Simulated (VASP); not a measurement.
These are PBE GGA, VASP's PBE PAW potentials (set 64) (plane waves; VASP) values and carry that method's errors.

The input files of a VASP run:

File KPOINTS:
```
Regular mesh
0
G
6 6 6
```

POSCAR:
```
Mg2Si
1
    0.0000000000     3.2358200000     3.2212390000
    3.1024700000     0.0000000000     3.2212390000
    3.1024700000     3.2358200000     0.0000000000
Mg Si
2 1
Direct
  0.2500000000   0.2500000000   0.2500000000
  0.7500000000   0.7500000000   0.7500000000
 -0.0112300000   0.0112300000   0.0112300000
```

### INCAR
```
SYSTEM  =  Mg2Si
PREC  =  Accurate; ENCUT  =  400; LREAL  =  .FALSE.
LASPH  =  .TRUE.
EDIFF  =  1E-6; NELM  =  100; ALGO  =  Normal
ISMEAR  =  0; SIGMA  =  0.05
GGA  =  PE
ISIF  =  2
LWAVE  =  .FALSE.; LCHARG  =  .FALSE.
```

POTCAR, in this order: Mg Si (PBE.64 set). Program: vasp_std.

Output of the run:

### OUTCAR
```
 ion  position               nearest neighbor table
   1  0.250  0.250  0.250-   3 2.72   3 2.72   3 2.80   3 2.80   2 3.10   2 3.10   2 3.22   2 3.22
                             2 3.24   2 3.24
   2  0.750  0.750  0.750-   3 2.72   3 2.72   3 2.80   3 2.80   1 3.10   1 3.10   1 3.22   1 3.22
                             1 3.24   1 3.24
   3  0.989  0.011  0.011-   2 2.72   2 2.72   1 2.72   1 2.72   2 2.80   1 2.80   1 2.80   2 2.80
  LATTYP: Found a face centered orthorhombic cell.
 ALAT       =     6.2049400000
 B/A-ratio  =     1.0382820785
 C/A-ratio  =     1.0429818822
 Subroutine PRICEL returns:
 Original cell was already a primitive cell.
 Subroutine GETGRP returns: Found  4 space group operations
The static configuration has the point symmetry C_2v.
The dynamic configuration has the point symmetry C_2v.
 Subroutine INISYM returns: Found  4 space group operations
 Subroutine IBZKPT returns following result:
 Found     46 irreducible k-points:

 Following reciprocal coordinates:
            Coordinates               Weight
  0.000000  0.000000  0.000000      1.000000
  0.166667 -0.000000  0.000000      8.000000
  0.333333 -0.000000 -0.000000      8.000000
  0.500000 -0.000000 -0.000000      4.000000
...
```

**OSZICAR**
```
       N       E                     dE             d eps       ncg     rms          rms(c)
DAV:   1     0.334520449809E+01    0.33452E+01   -0.24184E+03   736   0.583E+02
DAV:   2    -0.914629247776E+01   -0.12491E+02   -0.11936E+02  1048   0.591E+01
DAV:   3    -0.942826454875E+01   -0.28197E+00   -0.28197E+00   960   0.101E+01
DAV:   4    -0.942936499698E+01   -0.11004E-02   -0.11004E-02  1176   0.767E-01
DAV:   5    -0.942936595556E+01   -0.95858E-06   -0.95854E-06  1016   0.209E-02    0.349E+00
DAV:   6    -0.893296842443E+01    0.49640E+00   -0.12550E+00   824   0.465E+00    0.196E+00
DAV:   7    -0.886467620494E+01    0.68292E-01   -0.40187E-01  1080   0.283E+00    0.916E-01
DAV:   8    -0.886438493793E+01    0.29127E-03   -0.13090E-02   824   0.785E-01    0.224E-01
DAV:   9    -0.886428042638E+01    0.10451E-03   -0.45235E-04  1144   0.130E-01    0.160E-01
DAV:  10    -0.886435793819E+01   -0.77512E-04   -0.32891E-04   912   0.970E-02    0.830E-02
DAV:  11    -0.886434745292E+01    0.10485E-04   -0.24211E-05   896   0.248E-02    0.239E-02
DAV:  12    -0.886434754272E+01   -0.89809E-07   -0.53101E-06   936   0.131E-02
   1 F= -.88643475E+01 E0= -.88641735E+01  d E =-.348050E-03
```

File OUTCAR:
```
------------------------ aborting loop because EDIFF is reached ----------------------------------------
  FORCE on cell =-STRESS in cart. coord.  units (eV):
  Direction    XX          YY          ZZ          XY          YZ          ZX
  --------------------------------------------------------------------------------------
  Total        0.8275754     -0.6374806     -0.4650391      0.0000000      0.0000000      0.0000000
  in kB       20.5009170    -15.7918367    -11.5200721      0.0000000      0.0000000      0.0000000
  external PRESSURE =      -2.2703306 kB  Pullay stress =       0.0000000 kB
  volume of cell :       64.68
      direct lattice vectors                 reciprocal lattice vectors
     0.000000000  3.235820000  3.221239000    -0.161161913  0.154520338  0.155219777
     3.102470000  0.000000000  3.221239000     0.161161913 -0.154520338  0.155219777
     3.102470000  3.235820000  0.000000000     0.161161913  0.154520338 -0.155219777
  FREE ENERGIE OF THE ION-ELECTRON SYSTEM (eV)
  ---------------------------------------------------
  free  energy   TOTEN  =        -8.8643475427 eV

  energy  without entropy=       -8.8639994923  energy(sigma->0) =       -8.86417352
```
(Selected blocks of OUTCAR.)

The compound is Mg2Si in the antifluorite structure. The cell was not relaxed at this level, atoms are displaced from their ideal sites.
